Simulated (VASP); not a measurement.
F on the O site in a 80-atom supercell of Al2O3 (space group R-3c). Level of theory: HSE06 screened hybrid, VASP's PBE PAW potentials (set 64) (plane waves; VASP). Numerical set-up: PREC = Normal, LREAL = Auto, EDIFF = 1E-5, 400 eV cut-off, 1×1×1 Γ-centred mesh, Gaussian smearing of 0.050 eV, potentials Al O F.

The supercell is sampled at Γ alone, which is coarse: total energies, pressure and levels can be off, energies of defects by several tenths of an eV. The run has a spin-polarised start.

The cell is small, and no image-charge or alignment corrections are applied, so charged states are rough. Cells without a magnetic element ran without spin where the electron count is even or the host is a metal, so triplet states are missed. The geometries are those relaxed with PBE.

```
charge q  E(defect, q) − E(host) (eV)
--------  ---------------------------
+1                             -4.463
0                               7.472
```

In the host supercell the valence-band maximum lies at 4.532 eV and the gap is 7.74 eV.

Task: With the elements' solids or diatomic molecules as reservoirs (μ(O) = -7.001 eV, μ(F) = -3.250 eV), what is the formation energy of the neutral defect?

Result: E_f = 7.472 − (-3.250) + (-7.001) = 3.72 eV. The site moments show the unpaired electron spread over the whole cell, much like a conduction-band state, not bound at F.

Task: Which of these charge states are stable as the Fermi level moves from the valence to the conduction band, and where are the transition levels above the valence-band maximum?

Result: With E_f(q) = E(q) − E(host) + q(E_VBM + E_F) + const, the lowest state runs +1 → 0, with ε(+1/0) = 7.40 eV. As the neutral cell's extra electron is spread out, this marks a shallow donor: the level's distance from the conduction band hangs on the cell's size and the missing corrections, and isn't a binding energy. Negative states are not part of this set.

Runs of the series that failed, ran out of time, didn't relax or are held back are left out.

The cell's shape comes from a PBE relaxation. The total moment is imposed (NUPDOWN), so this need not be the lowest spin state.
